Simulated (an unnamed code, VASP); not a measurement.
**Te2Mo (2H-MoTe2 4 layers, 2H (AA')) in two plane-wave programs**

Aim: how closely do two programs agree when they are given the same cell, functional and k mesh? The cell is taken from a series of runs on this material, whose earlier steps may have relaxed, scaled, displaced or heated it; both programs get it as it stands.

Method: plane waves, with VASP 6.6.1 beside it; PBE with D3(BJ), in the unnamed code.

**1. Starting point**

The cell holds 12 atoms: 8 Te and 4 Mo. Cell: a = 3.499 Å, b = 3.499 Å, c = 42.186 Å, α = 90.0°, β = 90.0°, γ = 120.0°. Vacuum lies along c.

As a file:

```cif
data_structure
_symmetry_space_group_name_H-M 'P 1'
_symmetry_Int_Tables_number 1
_cell_length_a 3.4987
_cell_length_b 3.4987
_cell_length_c 42.1861
_cell_angle_alpha 90.000
_cell_angle_beta 90.000
_cell_angle_gamma 120.000
_cell_volume 447.20
loop_
_atom_site_label
_atom_site_type_symbol
_atom_site_fract_x
_atom_site_fract_y
_atom_site_fract_z
_atom_site_occupancy
Te1 Te 0.33333 0.66667 0.21334 1
Te2 Te 0.33333 0.66667 0.29952 1
Te3 Te 0.00000 0.00000 0.37580 1
Te4 Te 0.00000 0.00000 0.46191 1
Te5 Te 0.33333 0.66667 0.53809 1
Te6 Te 0.33333 0.66667 0.62420 1
Te7 Te 0.00000 0.00000 0.70048 1
Te8 Te 0.00000 0.00000 0.78666 1
Mo9 Mo 0.00000 0.00000 0.25641 1
Mo10 Mo 0.33333 0.66667 0.41885 1
Mo11 Mo 0.00000 0.00000 0.58115 1
Mo12 Mo 0.33333 0.66667 0.74359 1
```

**2. VASP: single point, PBE with D3(BJ)**

A single point takes one fixed geometry, so differences don't come from the geometry; what else differs is listed under the comparison.

Lines of VASP's logs that name or quote its potential files are left out.

The input, INCAR:

```
SYSTEM = Te2Mo
PREC = Accurate
ENCUT = 400
EDIFF = 1E-06
NELM = 120
ISMEAR = -1
SIGMA = 0.02585
LREAL = .FALSE.
ALGO = Normal
GGA = PE
IVDW = 12
NBANDS = 64
LASPH = .TRUE.
LORBIT = 11
LWAVE = .FALSE.
LCHARG = .FALSE.
ISIF = 2
LDIPOL = .TRUE.
IDIPOL = 3
DIPOL = 0.5 0.5 0.5
LVHAR = .TRUE.
GGA_COMPAT = .FALSE.
EFERMI = MIDGAP
NELMDL = -8
KPAR = 2
```

The input, POSCAR:

```
Te2Mo
1.0
    3.4986606463      0.0000000000      0.0000000000
   -1.7493303232      3.0299289989      0.0000000000
    0.0000000000      0.0000000000     42.1860589958
Te Mo
8 4
Direct
    0.3333333333      0.6666666666      0.2133406204
    0.3333333333      0.6666666666      0.2995223112
    0.9999999999      1.0000000000      0.3757953586
    0.9999999999      1.0000000000      0.4619067288
    0.3333333333      0.6666666666      0.5380932712
    0.3333333333      0.6666666666      0.6242046414
    0.9999999999      1.0000000000      0.7004776888
    0.9999999999      1.0000000000      0.7866593796
    0.9999999999      1.0000000000      0.2564076188
    0.3333333333      0.6666666666      0.4188500210
    0.9999999999      1.0000000000      0.5811499790
    0.3333333333      0.6666666666      0.7435923812
```

The input, KPOINTS:

```
Automatic mesh
0
Gamma
18 18 1
0 0 0
```

PAW data sets: Te and Mo_sv (PBE family, release 64).

Launch:

```
> mpirun -np 2 vasp_std
```

Numbers of over 12 decimals in the logs are rounded to 6 here.

The log of the run:

```text
[banner, memory and clock lines left out]
running    2 mpi-ranks, on    1 nodes
 distrk:  each k-point on    1 cores,    2 groups
 distr:  one band on    1 cores,    1 groups

 POSCAR found type information on POSCAR TeMo
 POSCAR found :  2 types and      12 ions
 LDA part: xc-table for (Slater+PW92), standard interpolation
 POSCAR, INCAR and KPOINTS ok, starting setup
 FFT: planning ... GRIDC
 FFT: planning ... GRID_SOFT
 FFT: planning ... GRID
 WAVECAR not read
 entering main loop
       N       E                     dE             d eps       ncg     rms          rms(c)
DAV:   1     0.698178436864E+03    0.69818E+03   -0.47615E+04  6008   0.113E+03
DAV:   2    -0.222732108129E+02   -0.72045E+03   -0.69957E+03  5872   0.286E+02
DAV:   3    -0.717746120470E+02   -0.49501E+02   -0.48226E+02  5680   0.637E+01
DAV:   4    -0.743451861991E+02   -0.25706E+01   -0.25499E+01  6720   0.131E+01
DAV:   5    -0.744075870465E+02   -0.62401E-01   -0.62235E-01  6256   0.227E+00
DAV:   6    -0.744097141453E+02   -0.21271E-02   -0.21256E-02  6832   0.372E-01
DAV:   7    -0.744097635975E+02   -0.49452E-04   -0.49438E-04  6288   0.620E-02
DAV:   8    -0.744097657224E+02   -0.21249E-05   -0.21249E-05  6016   0.107E-02    0.309E+01
DAV:   9    -0.728287970843E+02    0.15810E+01   -0.14096E+01  5192   0.140E+01    0.125E+01
DAV:  10    -0.729437337594E+02   -0.11494E+00   -0.14343E+01  5184   0.121E+01    0.940E+00
DAV:  11    -0.718831343200E+02    0.10606E+01   -0.33530E+00  5288   0.636E+00    0.491E+00
DAV:  12    -0.719092642214E+02   -0.26130E-01   -0.93748E-01  5992   0.307E+00    0.235E+00
DAV:  13    -0.718661971082E+02    0.43067E-01   -0.17378E-01  5408   0.156E+00    0.699E-01
DAV:  14    -0.718672351363E+02   -0.10380E-02   -0.16658E-02  6168   0.440E-01    0.505E-01
[...]
DAV:  23    -0.718667768949E+02   -0.30531E-04   -0.51199E-06  4984   0.528E-03    0.273E-02
DAV:  24    -0.718668020892E+02   -0.25194E-04   -0.93142E-07  3568   0.223E-03    0.199E-02
DAV:  25    -0.718668308553E+02   -0.28766E-04   -0.23838E-06  3640   0.507E-03    0.734E-03
DAV:  26    -0.718668394016E+02   -0.85463E-05   -0.14837E-06  3744   0.336E-03    0.106E-03
DAV:  27    -0.718668436613E+02   -0.42597E-05   -0.30013E-07  3192   0.140E-03    0.253E-03
DAV:  28    -0.718668455086E+02   -0.18472E-05   -0.13576E-07  3056   0.842E-04    0.246E-03
DAV:  29    -0.718668468266E+02   -0.13180E-05   -0.68013E-08  2944   0.739E-04    0.965E-04
DAV:  30    -0.718668476140E+02   -0.78741E-06   -0.64952E-08  2920   0.765E-04
   1 F= -.78035529E+02 E0= -.78035529E+02  d E =-.752241E-07
```

OUTCAR, selected parts (step 2):

```text
ion  position               nearest neighbor table
   1  0.333  0.667  0.213-   9 2.72   9 2.72   9 2.72   2 3.64
   2  0.333  0.667  0.300-   9 2.72   9 2.72   9 2.72   1 3.64
   3  1.000  0.000  0.376-  10 2.72  10 2.72  10 2.72   4 3.63
   4  1.000  0.000  0.462-  10 2.72  10 2.72  10 2.72   3 3.63
   5  0.333  0.667  0.538-  11 2.72  11 2.72  11 2.72   6 3.63
   6  0.333  0.667  0.624-  11 2.72  11 2.72  11 2.72   5 3.63
   7  1.000  0.000  0.700-  12 2.72  12 2.72  12 2.72   8 3.64
   8  1.000  0.000  0.787-  12 2.72  12 2.72  12 2.72   7 3.64
   9  1.000  0.000  0.256-   1 2.72   1 2.72   1 2.72   2 2.72   2 2.72   2 2.72
  10  0.333  0.667  0.419-   3 2.72   3 2.72   3 2.72   4 2.72   4 2.72   4 2.72
  11  1.000  0.000  0.581-   6 2.72   6 2.72   6 2.72   5 2.72   5 2.72   5 2.72
  12  0.333  0.667  0.744-   8 2.72   8 2.72   8 2.72   7 2.72   7 2.72   7 2.72

  LATTYP: Found a hexagonal cell.
 ALAT       =     3.4986606463
 C/A-ratio  =    12.0577738914

 Subroutine GETGRP returns: Found 12 space group operations
 (whereof  6 operations were pure point group operations)

The static configuration has the point symmetry C_3v.
 The point group associated with its full space group is D_3d.

 Found     37 irreducible k-points:

   k-points           NKPTS =     37   k-points in BZ     NKDIM =     37   number of bands    NBANDS=     64

   dimension x,y,z NGX =    24 NGY =   24 NGZ =  280
   dimension x,y,z NGXF=    48 NGYF=   48 NGZF=  560

   ENCUT  =  400.0 eV  29.40 Ry    5.42 a.u.   5.71  5.71 68.79*2*pi/ulx,y,z

   NELECT =     104.0000    total number of electrons

 k-points in reciprocal lattice and weights: Automatic mesh
   0.00000000  0.00000000  0.00000000       0.003
   0.05555556  0.00000000  0.00000000       0.019
   0.11111111  0.00000000  0.00000000       0.019
   0.16666667  0.00000000  0.00000000       0.019
   0.22222222  0.00000000  0.00000000       0.019
   0.27777778  0.00000000  0.00000000       0.019
   0.33333333  0.00000000  0.00000000       0.019
   0.38888889  0.00000000  0.00000000       0.019
   0.44444444  0.00000000  0.00000000       0.019
[...]
0.33333333  0.27777778  0.00000000       0.037
   0.33333333  0.33333333  0.00000000       0.006

 dipolmoment           0.000000      0.000000     -0.000000 electrons x Angstroem

 average (electrostatic) potential at core
       1 -90.3890       2 -90.4136       3 -90.4243       4 -90.4236       5 -90.4236
       6 -90.4243       7 -90.4136       8 -90.3890       9 -77.6286      10 -77.6301
      11 -77.6301      12 -77.6286

 E-fermi :   4.3004

 k-point     1 :       0.0000    0.0000    0.0000
  band No.  band energies     occupation
    ...
     48       2.9550      2.00000
     49       2.9573      2.00000
     50       3.8606      2.00000
     51       3.9289      2.00000
     52       3.9663      2.00000
     53       6.8478      0.00000
     54       6.8478      0.00000
     55       6.8811      0.00000
     56       6.8811      0.00000
     57       6.9366      0.00000
    ...

 k-point     2 :       0.0556    0.0000    0.0000
  band No.  band energies     occupation
    ...
     48       3.0306      2.00000
     49       3.0402      2.00000
     50       3.9070      2.00000
     51       3.9182      2.00000
     52       3.9258      2.00000
     53       6.6526      0.00000
     54       6.6840      0.00000
     55       6.7357      0.00000
     56       6.8104      0.00000
     57       6.8565      0.00000
    ...

 k-point     3 :       0.1111    0.0000    0.0000
  band No.  band energies     occupation
    ...
     48       3.0864      2.00000
     49       3.0891      2.00000
     50       3.7783      2.00000
     51       3.8238      2.00000
     52       3.9008      2.00000
     53       6.3154      0.00000
     54       6.3216      0.00000
     55       6.3295      0.00000
     56       6.3649      0.00000
     57       6.3762      0.00000
    ...

 Edisp (eV)   -6.16868

  Total      -0.41147    -0.41147    -0.26895     0.00000     0.00000    -0.00000
  in kB      -1.47416    -1.47416    -0.96356     0.00000     0.00000    -0.00000
  external pressure =       -1.30 kB  Pullay stress =        0.00 kB

  energy-cutoff  :      400.00
  volume of cell :      447.20
      direct lattice vectors                 reciprocal lattice vectors
     3.498660646  0.000000000  0.000000000     0.285823663  0.165020369  0.000000000
    -1.749330323  3.029928999  0.000000000     0.000000000  0.330040737  0.000000000
     0.000000000  0.000000000 42.186058996     0.000000000  0.000000000  0.023704513

 POSITION                                       TOTAL-FORCE (eV/Angst)
 -----------------------------------------------------------------------------------
     -0.00000      2.01995      9.00000         0.000000      0.000000     -0.014558
     -0.00000      2.01995     12.63567        -0.000000     -0.000000      0.017312
      3.49866      0.00000     15.85333         0.000000     -0.000000     -0.017998
      3.49866      0.00000     19.48602        -0.000000     -0.000000      0.016208
     -0.00000      2.01995     22.70003        -0.000000      0.000000     -0.016208
     -0.00000      2.01995     26.33273        -0.000000      0.000000      0.017998
      3.49866      0.00000     29.55039        -0.000000     -0.000000     -0.017312
      3.49866      0.00000     33.18606        -0.000000     -0.000000      0.014558
      3.49866      0.00000     10.81683        -0.000000      0.000000      0.000397
     -0.00000      2.01995     17.66963        -0.000000      0.000000     -0.000302
      3.49866      0.00000     24.51643         0.000000     -0.000000      0.000302
     -0.00000      2.01995     31.36923         0.000000     -0.000000     -0.000397
 -----------------------------------------------------------------------------------
    total drift:                                0.000001      0.000001     -0.000000

  FREE ENERGIE OF THE ION-ELECTRON SYSTEM (eV)
  ---------------------------------------------------
  free  energy   TOTEN  =       -78.0355292008 eV

  energy  without entropy=      -78.0355291256  energy(sigma->0) =      -78.03552916

 vacuum level on the upper side and lower side of the slab         8.605         8.605

 total charge
# of ion       s       p       d       tot
------------------------------------------
    1        1.384   1.984   0.062   3.430
    2        1.387   1.977   0.066   3.431
    3        1.387   1.977   0.066   3.431
    4        1.387   1.977   0.066   3.431
    5        1.387   1.977   0.066   3.431
    6        1.387   1.977   0.066   3.431
    7        1.387   1.977   0.066   3.431
    8        1.384   1.984   0.062   3.430
    9        2.254   6.149   3.990  12.392
   10        2.255   6.148   3.993  12.397
   11        2.255   6.148   3.993  12.397
   12        2.254   6.149   3.990  12.392
--------------------------------------------------
tot         20.110  40.424  16.489  77.023

[... 3 further parts left out ...]
```

This run has no spin polarisation, so a moment on Mo, if there is one, isn't seen.

(Part 1 of 2 ends here.)

[Lines on the potential files, build, host, timing and source positions are cut from VASP's logs without a mark.]

[Logs are printed without paths, hosts, clocks, repeated set-up lines and the standing remarks that a program may print on its own settings, such as how far it seeks lower states.]

[Hosts, paths, dates, database ids (printed as entryN), source tags and the programs' standing remarks are cut or masked in the printed files.]

[VASP runs that did not converge can be left out without a line of their own.]
